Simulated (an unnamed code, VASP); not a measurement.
# GaN ((5,0) GaN nanotube): VASP beside the unnamed code, part 2 of 2

Wanted: the spread between two codes on one cell, functional and k mesh. Of the first pair: The structure shown is the start of the unnamed-code relaxation below; VASP solves that cell, so the two are compared at the walk's first step.

VASP 6.6.1 and the unnamed code.

So far: Starting point; the unnamed code: relaxation, PBE.

## (3) VASP: single point, PBE, start cell, pair 1

Level of this step: PBE; plane waves and PAW (Ga_d, N) (VASP).

The same cell, functional, mesh and smearing now go to VASP, with its own data sets.

Lines of VASP's logs that name or quote its potential files are left out.

The input, INCAR:

```
SYSTEM = GaN
PREC = Accurate
ENCUT = 520
EDIFF = 1E-06
NELM = 120
ISMEAR = -1
SIGMA = 0.05
LREAL = .FALSE.
ALGO = Normal
GGA = PE
NBANDS = 111
LORBIT = 11
LWAVE = .FALSE.
LCHARG = .FALSE.
ISIF = 2
LASPH = .TRUE.
GGA_COMPAT = .FALSE.
EFERMI = MIDGAP
KPAR = 4
```

The input, POSCAR:

```
GaN
1.0
   11.9000000000      0.0000000000      0.0000000000
    0.0000000000     11.6500000000      0.0000000000
    0.0000000000      0.0000000000      5.5500000000
Ga N
10 10
Direct
    0.3266375630      0.6286598283      0.0000000000
    0.3266375630      0.3713565665      0.0000000000
    0.5662064706      0.7081709012      0.0000000000
    0.5662064706      0.2918454936      0.0000000000
    0.7142682353      0.5000081974      0.0000000000
    0.2857142857      0.5000081974      0.5000000000
    0.4337760504      0.7081709012      0.5000000000
    0.4337760504      0.2918454936      0.5000000000
    0.6733449580      0.6286598283      0.5000000000
    0.6733449580      0.3713565665      0.5000000000
    0.3266375630      0.6286598283      0.3333333333
    0.3266375630      0.3713565665      0.3333333333
    0.5662064706      0.7081709012      0.3333333333
    0.5662064706      0.2918454936      0.3333333333
    0.7142682353      0.5000081974      0.3333333333
    0.2857142857      0.5000081974      0.8333333333
    0.4337760504      0.7081709012      0.8333333333
    0.4337760504      0.2918454936      0.8333333333
    0.6733449580      0.6286598283      0.8333333333
    0.6733449580      0.3713565665      0.8333333333
```

The input, KPOINTS:

```
Automatic mesh
0
Gamma
1 1 15
0 0 0
```

The projector-augmented-wave data sets are Ga_d and N (PBE family, release 64).

Started as:

```bash
> mpirun -np 4 vasp_std
```

Numbers of over 12 decimals in the logs are rounded to 6 here.

Log:

```text
[banner, memory and clock lines left out]
running    4 mpi-ranks, on    1 nodes
 distrk:  each k-point on    1 cores,    4 groups
 distr:  one band on    1 cores,    1 groups

 POSCAR found type information on POSCAR GaN
 POSCAR found :  2 types and      20 ions
|                                                                             |
|               ----> ADVICE to this user running VASP <----                  |
|                                                                             |
|     You have a (more or less) 'large supercell' and for larger cells it     |
|     might be more efficient to use real-space projection operators.         |
|     Therefore, try LREAL= Auto in the INCAR file.                           |
|     Mind: For very accurate calculation, you might also keep the            |
|     reciprocal projection scheme (i.e. LREAL=.FALSE.).                      |
|                                                                             |

 LDA part: xc-table for (Slater+PW92), standard interpolation
 POSCAR, INCAR and KPOINTS ok, starting setup
 FFT: planning ... GRIDC
 FFT: planning ... GRID_SOFT
 FFT: planning ... GRID
 WAVECAR not read
 entering main loop
       N       E                     dE             d eps       ncg     rms          rms(c)
DAV:   1     0.217567478782E+04    0.21757E+04   -0.78655E+04  1824   0.192E+03
DAV:   2     0.427652644664E+03   -0.17480E+04   -0.16603E+04  1968   0.528E+02
DAV:   3    -0.588644260523E+02   -0.48652E+03   -0.46169E+03  2392   0.222E+02
DAV:   4    -0.134962702804E+03   -0.76098E+02   -0.74693E+02  2248   0.798E+01
DAV:   5    -0.141267837022E+03   -0.63051E+01   -0.62794E+01  2712   0.254E+01    0.285E+01
DAV:   6    -0.109064729272E+03    0.32203E+02   -0.10188E+02  3073   0.695E+01    0.749E+00
DAV:   7    -0.110547365573E+03   -0.14826E+01   -0.22791E+01  2088   0.155E+01    0.734E+00
DAV:   8    -0.110139753201E+03    0.40761E+00   -0.25338E+00  2696   0.126E+01    0.265E+00
DAV:   9    -0.109868320681E+03    0.27143E+00   -0.74913E-01  2482   0.597E+00    0.136E+00
DAV:  10    -0.109895513764E+03   -0.27193E-01   -0.16027E-01  1954   0.283E+00    0.607E-01
DAV:  11    -0.109885559660E+03    0.99541E-02   -0.95513E-02  2228   0.312E+00    0.734E-01
DAV:  12    -0.109884506655E+03    0.10530E-02   -0.21419E-02  2528   0.159E+00    0.532E-01
DAV:  13    -0.109888067596E+03   -0.35609E-02   -0.65858E-03  2312   0.874E-01    0.151E-01
DAV:  14    -0.109892885260E+03   -0.48177E-02   -0.71221E-03  2610   0.981E-01    0.168E-01
DAV:  15    -0.109893858590E+03   -0.97333E-03   -0.23914E-03  2528   0.375E-01    0.112E-01
DAV:  16    -0.109896378992E+03   -0.25204E-02   -0.91552E-04  2010   0.192E-01    0.201E-02
DAV:  17    -0.109896892786E+03   -0.51379E-03   -0.16117E-04  2300   0.188E-01    0.205E-02
DAV:  18    -0.109897219111E+03   -0.32633E-03   -0.49358E-05  1950   0.835E-02    0.155E-02
DAV:  19    -0.109897292812E+03   -0.73701E-04   -0.35051E-05  2075   0.329E-02    0.103E-02
DAV:  20    -0.109897294274E+03   -0.14619E-05   -0.56386E-06  2178   0.337E-02    0.493E-03
DAV:  21    -0.109897296061E+03   -0.17875E-05   -0.24441E-06  1441   0.210E-02    0.773E-04
DAV:  22    -0.109897297752E+03   -0.16908E-05   -0.19997E-06  1368   0.104E-02    0.220E-03
DAV:  23    -0.109897298525E+03   -0.77246E-06   -0.71463E-07  1256   0.954E-03
   1 F= -.10989730E+03 E0= -.10989730E+03  d E =-.325724E-06
```

OUTCAR, selected parts (step 3):

```text
ion  position               nearest neighbor table
   1  0.327  0.629  0.000-  17 1.83  16 1.83  11 1.85
   2  0.327  0.371  0.000-  18 1.83  16 1.83  12 1.85
   3  0.566  0.708  0.000-  17 1.83  19 1.83  13 1.85
   4  0.566  0.292  0.000-  18 1.83  20 1.83  14 1.85
   5  0.714  0.500  0.000-  19 1.83  20 1.83  15 1.85
   6  0.286  0.500  0.500-  11 1.83  12 1.83  16 1.85
   7  0.434  0.708  0.500-  13 1.83  11 1.83  17 1.85
   8  0.434  0.292  0.500-  14 1.83  12 1.83  18 1.85
   9  0.673  0.629  0.500-  13 1.83  15 1.83  19 1.85
  10  0.673  0.371  0.500-  14 1.83  15 1.83  20 1.85
  11  0.327  0.629  0.333-   7 1.83   6 1.83   1 1.85
  12  0.327  0.371  0.333-   8 1.83   6 1.83   2 1.85
  13  0.566  0.708  0.333-   7 1.83   9 1.83   3 1.85
  14  0.566  0.292  0.333-   8 1.83  10 1.83   4 1.85
  15  0.714  0.500  0.333-   9 1.83  10 1.83   5 1.85
  16  0.286  0.500  0.833-   1 1.83   2 1.83   6 1.85
  17  0.434  0.708  0.833-   3 1.83   1 1.83   7 1.85
  18  0.434  0.292  0.833-   4 1.83   2 1.83   8 1.85
  19  0.673  0.629  0.833-   3 1.83   5 1.83   9 1.85
  20  0.673  0.371  0.833-   4 1.83   5 1.83  10 1.85

  LATTYP: Found a simple orthorhombic cell.
 ALAT       =     5.5500000000
 B/A-ratio  =     2.0990990991
 C/A-ratio  =     2.1441441441

 Subroutine GETGRP returns: Found  4 space group operations
 (whereof  1 operations were pure point group operations)

The static configuration has the point symmetry C_1 .
 The point group associated with its full space group is C_2v.

 Found      8 irreducible k-points:

   k-points           NKPTS =      8   k-points in BZ     NKDIM =      8   number of bands    NBANDS=    111

   dimension x,y,z NGX =    90 NGY =   90 NGZ =   42
   dimension x,y,z NGXF=   180 NGYF=  180 NGZF=   84

   ENCUT  =  520.0 eV  38.22 Ry    6.18 a.u.  22.13 21.66 10.32*2*pi/ulx,y,z

   NELECT =     180.0000    total number of electrons

 k-points in reciprocal lattice and weights: Automatic mesh
   0.00000000  0.00000000  0.00000000       0.067
   0.00000000  0.00000000  0.06666667       0.133
   0.00000000  0.00000000  0.13333333       0.133
   0.00000000  0.00000000  0.20000000       0.133
   0.00000000  0.00000000  0.26666667       0.133
   0.00000000  0.00000000  0.33333333       0.133
   0.00000000  0.00000000  0.40000000       0.133
   0.00000000  0.00000000  0.46666667       0.133

 average (electrostatic) potential at core
       1 -71.0516       2 -71.0516       3 -71.0515       4 -71.0515       5 -71.0514
       6 -71.0514       7 -71.0515       8 -71.0515       9 -71.0516      10 -71.0516
      11 -69.2161      12 -69.2161      13 -69.2182      14 -69.2182      15 -69.2201
      16 -69.2201      17 -69.2182      18 -69.2182      19 -69.2161      20 -69.2161

 E-fermi :  -1.1377

 k-point     1 :       0.0000    0.0000    0.0000
  band No.  band energies     occupation
    ...
     86      -2.4439      2.00000
     87      -2.3472      2.00000
     88      -2.3455      2.00000
     89      -1.9190      2.00000
     90      -1.9149      2.00000
     91      -0.4526      0.00000
     92       0.5706      0.00000
     93       1.1645      0.00000
     94       1.1860      0.00000
     95       1.6593      0.00000
    ...

 k-point     2 :       0.0000    0.0000    0.0667
  band No.  band energies     occupation
    ...
     86      -2.4692      2.00000
     87      -2.3739      2.00000
     88      -2.3722      2.00000
     89      -1.9271      2.00000
     90      -1.9230      2.00000
     91      -0.3652      0.00000
     92       0.5802      0.00000
     93       1.1820      0.00000
     94       1.2035      0.00000
     95       1.6661      0.00000
    ...

 k-point     3 :       0.0000    0.0000    0.1333
  band No.  band energies     occupation
    ...
     86      -2.5428      2.00000
     87      -2.4511      2.00000
     88      -2.4494      2.00000
     89      -1.9514      2.00000
     90      -1.9469      2.00000
     91      -0.1515      0.00000
     92       0.6087      0.00000
     93       1.2361      0.00000
     94       1.2579      0.00000
     95       1.6865      0.00000
    ...

  Total       15.8114904     15.8479526      4.1916062      0.0000000      0.0000000      0.0000000
  in kB       32.9243735     33.0002990      8.7282100      0.0000000      0.0000000      0.0000000
  external PRESSURE =      24.8842942 kB  Pullay stress =       0.0000000 kB

  energy-cutoff  :      520.00
  volume of cell :      769.42
      direct lattice vectors                 reciprocal lattice vectors
    11.900000000  0.000000000  0.000000000     0.084033613  0.000000000  0.000000000
     0.000000000 11.650000000  0.000000000     0.000000000  0.085836910  0.000000000
     0.000000000  0.000000000  5.550000000     0.000000000  0.000000000  0.180180180

 POSITION                                       TOTAL-FORCE (eV/Angst)
 -----------------------------------------------------------------------------------
      3.88699      7.32389      0.00000         0.074488     -0.052648      0.596974
      3.88699      4.32630      0.00000         0.074488      0.052648      0.596974
      6.73786      8.25019      0.00000        -0.027857     -0.087147      0.595172
      6.73786      3.40000      0.00000        -0.027857      0.087147      0.595172
      8.49979      5.82510      0.00000        -0.088815      0.000000      0.591398
      3.40000      5.82510      2.77500         0.088815      0.000000      0.591398
      5.16193      8.25019      2.77500         0.027857     -0.087147      0.595172
      5.16193      3.40000      2.77500         0.027857      0.087147      0.595172
      8.01281      7.32389      2.77500        -0.074488     -0.052648      0.596974
      8.01281      4.32630      2.77500        -0.074488      0.052648      0.596974
      3.88699      7.32389      1.85000        -1.086437      0.790534     -0.595108
      3.88699      4.32630      1.85000        -1.086437     -0.790534     -0.595108
      6.73786      8.25019      1.85000         0.416174      1.277112     -0.595982
      6.73786      3.40000      1.85000         0.416174     -1.277112     -0.595982
      8.49979      5.82510      1.85000         1.345502      0.000000     -0.593510
      3.40000      5.82510      4.62500        -1.345502      0.000000     -0.593510
      5.16193      8.25019      4.62500        -0.416174      1.277112     -0.595982
      5.16193      3.40000      4.62500        -0.416174     -1.277112     -0.595982
      8.01281      7.32389      4.62500         1.086437      0.790534     -0.595108
      8.01281      4.32630      4.62500         1.086437     -0.790534     -0.595108
 -----------------------------------------------------------------------------------
    total drift:                                0.000004     -0.000003      0.002657

  FREE ENERGIE OF THE ION-ELECTRON SYSTEM (eV)
  ---------------------------------------------------
  free  energy   TOTEN  =      -109.8972985246 eV

  energy  without entropy=     -109.8972981989  energy(sigma->0) =     -109.89729836

 total charge
# of ion       s       p       d       tot
------------------------------------------
    1        0.843   0.928  10.179  11.950
    2        0.843   0.928  10.179  11.950
    3        0.843   0.928  10.179  11.950
    4        0.843   0.928  10.179  11.950
    5        0.843   0.928  10.179  11.950
    6        0.843   0.928  10.179  11.950
    7        0.843   0.928  10.179  11.950
    8        0.843   0.928  10.179  11.950
    9        0.843   0.928  10.179  11.950
   10        0.843   0.928  10.179  11.950
   11        1.224   2.529   0.000   3.753
   12        1.224   2.529   0.000   3.753
   13        1.224   2.529   0.000   3.753
   14        1.224   2.529   0.000   3.753
   15        1.224   2.529   0.000   3.753
   16        1.224   2.529   0.000   3.753
   17        1.224   2.529   0.000   3.753
   18        1.224   2.529   0.000   3.753
   19        1.224   2.529   0.000   3.753
   20        1.224   2.529   0.000   3.753
--------------------------------------------------
tot         20.674  34.564 101.795 157.033

[... 3 further parts left out ...]
```

## (4) Comparison

Known differences besides the potentials themselves: the cutoff is 420 eV in the unnamed code and 520 eV in VASP. Total energies have different zeros and are not compared.

Forces on 7 of the 20 atoms, those with the largest forces and the largest differences (eV/Å; atoms numbered as in POSCAR):

```tsv
atom	unnamed code x, y, z	VASP x, y, z
N12	-1.098, -0.799, -0.601	-1.086, -0.791, -0.595
N13	0.421, 1.291, -0.602	0.416, 1.277, -0.596
N14	0.421, -1.291, -0.602	0.416, -1.277, -0.596
N15	1.360, 0.000, -0.600	1.346, 0.000, -0.594
N16	-1.360, 0.000, -0.600	-1.346, 0.000, -0.594
N17	-0.421, 1.291, -0.602	-0.416, 1.277, -0.596
N18	-0.421, -1.291, -0.602	-0.416, -1.277, -0.596
```

The forces differ by 8.6 meV/Å r.m.s., which is 1.3 % of the r.m.s. force of 0.648 eV/Å (both taken over all components).

## (5) the unnamed code: relaxation, PBE

This run makes the geometry at which the two programs are then compared. The cell compared in this pair holds 756.99 Å³, against 769.42 Å³ for the pair before.

The structure compared here is the end of the unnamed-code relaxation.

This is the run of step 2 again, met here at its other cell.

## (6) VASP: single point, PBE, cell relaxed in part, pair 2

The same cell, functional, mesh and smearing now go to VASP, with its own data sets.

INCAR, as its differences from that of step 3:

```diff
@@ -2,3 +2,3 @@
 PREC = Accurate
-ENCUT = 520
+ENCUT = 600
 EDIFF = 1E-06
```

The input, POSCAR:

```
GaN
1.0
   11.9000000000      0.0000000000      0.0000000000
    0.0000000000     11.6500000000      0.0000000000
    0.0000000000      0.0000000000      5.4602952268
Ga N
10 10
Direct
    0.3249653357      0.6297658257      0.9971126309
    0.3249653357      0.3702505423      0.9971126309
    0.5668083489      0.7098582126      0.9970822069
    0.5668083489      0.2901581554      0.9970822069
    0.7164382048      0.5000081840      0.9971224884
    0.2835443402      0.5000081840      0.4971224884
    0.4331741961      0.7098582126      0.4970822069
    0.4331741961      0.2901581554      0.4970822069
    0.6750172093      0.6297658257      0.4971126309
    0.6750172093      0.3702505423      0.4971126309
    0.3110431409      0.6401384433      0.3362356422
    0.3110431409      0.3598779247      0.3362356422
    0.5721132394      0.7265659290      0.3362023141
    0.5721132394      0.2734504390      0.3362023141
    0.7337226017      0.5000081840      0.3362785883
    0.2662599433      0.5000081840      0.8362785883
    0.4278693056      0.7265659290      0.8362023141
    0.4278693056      0.2734504390      0.8362023141
    0.6889394041      0.6401384433      0.8362356422
    0.6889394041      0.3598779247      0.8362356422
```

KPOINTS is that of step 3.

Started as:

```bash
> mpirun -np 4 vasp_std
```

Log:

```text
[banner, memory and clock lines left out]
running    4 mpi-ranks, on    1 nodes
[...]
[... a notice as in an earlier step ...]

 LDA part: xc-table for (Slater+PW92), standard interpolation
 POSCAR, INCAR and KPOINTS ok, starting setup
[...]
entering main loop
       N       E                     dE             d eps       ncg     rms          rms(c)
DAV:   1     0.228627660923E+04    0.22863E+04   -0.83613E+04  1861   0.210E+03
DAV:   2     0.498558337175E+03   -0.17877E+04   -0.16971E+04  1904   0.582E+02
DAV:   3    -0.411030447727E+02   -0.53966E+03   -0.51036E+03  2424   0.234E+02
DAV:   4    -0.131131209064E+03   -0.90028E+02   -0.88368E+02  2200   0.862E+01
[...]
DAV:  18    -0.111324461808E+03   -0.82300E-04   -0.52339E-05  2178   0.609E-02    0.124E-02
DAV:  19    -0.111324477386E+03   -0.15579E-04   -0.21693E-05  2277   0.771E-02    0.267E-03
DAV:  20    -0.111324476576E+03    0.81047E-06   -0.74071E-06  1908   0.255E-02
   1 F= -.11132448E+03 E0= -.11132448E+03  d E =-.359902E-07
```

OUTCAR, selected parts (step 6):

```text
  Total       -0.3539877     -0.2856186     -0.5800003      0.0000000      0.0000000      0.0000000
  in kB       -0.7492207     -0.6045164     -1.2275799      0.0000000      0.0000000      0.0000000
  external PRESSURE =      -0.8604390 kB  Pullay stress =       0.0000000 kB

 POSITION                                       TOTAL-FORCE (eV/Angst)
 -----------------------------------------------------------------------------------
      3.86709      7.33677      5.44453        -0.002424      0.002771      0.017217
      3.86709      4.31342      5.44453        -0.002424     -0.002771      0.017217
      6.74502      8.26985      5.44436         0.000503      0.004200      0.017142
      6.74502      3.38034      5.44436         0.000503     -0.004200      0.017142
      8.52561      5.82510      5.44458         0.003680      0.000000      0.017345
      3.37418      5.82510      2.71444        -0.003680      0.000000      0.017345
      5.15477      8.26985      2.71422        -0.000503      0.004200      0.017142
      5.15477      3.38034      2.71422        -0.000503     -0.004200      0.017142
      8.03270      7.33677      2.71438         0.002424      0.002771      0.017217
      8.03270      4.31342      2.71438         0.002424     -0.002771      0.017217
      3.70141      7.45761      1.83595         0.004512     -0.003056     -0.017221
      3.70141      4.19258      1.83595         0.004512      0.003056     -0.017221
      6.80815      8.46449      1.83576        -0.001826     -0.005556     -0.017079
      6.80815      3.18570      1.83576        -0.001826      0.005556     -0.017079
[...]
-----------------------------------------------------------------------------------
    total drift:                               -0.000001      0.000004      0.002880

  FREE ENERGIE OF THE ION-ELECTRON SYSTEM (eV)
  ---------------------------------------------------
  free  energy   TOTEN  =      -111.3244765760 eV

  energy  without entropy=     -111.3244765400  energy(sigma->0) =     -111.32447656

[... 1 part as in an earlier step ...]

[... 2 further parts left out ...]
[key lines of the parts left out:]
E-fermi :  -1.4283
```

## (7) Side by side

What differs besides the data sets and the points named for the pairs above, as far as they apply: the cutoff is 420 eV in the unnamed code and 600 eV in VASP; the unnamed code's pressure holds a Pulay correction, VASP's none. Total energies have different zeros and are not compared.

Both answers:

```tsv
quantity	unnamed code	VASP	difference
pressure (GPa)	0.00	-0.09	+0.08
gap on the k mesh (eV)	1.705	1.700	+0.005
```

The largest component of a force difference here is 10 meV/Å. A gap on the mesh is an upper bound, since the band edges may lie between its points.

## (8) Summary of results

```
r.m.s. force difference (single point, PBE, start cell, pair 1)                   : 1.3 % of the r.m.s. force
difference in gap on the k mesh (single point, PBE, cell relaxed in part, pair 2) : 0.0048 eV
r.m.s. force difference (single point, PBE, cell relaxed in part, pair 2)         : 6.9 meV/Å
```

**Reading.** The r.m.s. force difference is 6.9 meV/Å (single point, PBE, cell relaxed in part, pair 2), within the 12 meV/Å picked in this series as the mark of a large difference. How closely two codes agree says nothing of how well the functional describes the real material.

[Lines on the potential files, build, host, timing and source positions are cut from VASP's logs without a mark.]

[Logs are printed without paths, hosts, clocks, repeated set-up lines and the standing remarks that a program may print on its own settings, such as how far it seeks lower states.]

[Hosts, paths, dates, database ids (printed as entryN), source tags and the programs' standing remarks are cut or masked in the printed files.]

[VASP runs that did not converge can be left out without a line of their own.]
